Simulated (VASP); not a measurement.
Input of a VASP 6.6.1 run:

The input INCAR:

```
  ALGO = Fast
  EDIFF = 1E-6
  ENCUT = 520
  GGA = PE
  ISIF = 2
  ISMEAR = 0
  ISPIN = 2
  LASPH = T
  LCHARG = F
  LMAXMIX = 6
  LORBIT = 11
  LREAL = F
  LWAVE = F
  MAGMOM = 2 -2 0 0
  NBANDS = 31
  NELM = 150
  PREC = Accurate
  SIGMA = 0.05
```

File KPOINTS:

```
k-points
0
Gamma
  10 10 5
```

File POSCAR:

```
PaS
1.0
    3.3977868116      0.0000000000      3.3977868116
    0.0000000000      3.3977868116      3.3977868116
    0.0000000000      0.0000000000      6.7955736232
Pa S
2 2
Direct
    0.0000000000      0.0000000000      0.0000000000
    0.0000000000      0.0000000000      0.5000000000
    0.5000000000      0.5000000000      0.7500000000
    0.5000000000      0.5000000000      0.2500000000
```

Potentials or basis: VASP PAW PBE potentials, release 64 (Pa, S).

The run is started by

```console
$ cat potpaw_PBE.64/Pa/POTCAR potpaw_PBE.64/S/POTCAR > POTCAR
$ mpirun -np 1 vasp_std > vasp.out
```

(1) Predict the band gap on the k mesh.

(2) Estimate the pressure.

(3) What does it give for the net moment?

Results:

(1) none (metal or under the smearing width).

(2) -0.1 GPa.

(3) 0.00 μB per cell.

Caveat: spin-orbit coupling is left out, which moves the levels of the heavy elements.

Timing: the PBE single point behind this (4 atoms in its input) took 7.6 min of wall time on one MPI rank of Intel Xeon Platinum 8259CL (Skylake/Cascade Lake). The host was shared with other jobs, which can slow a run.
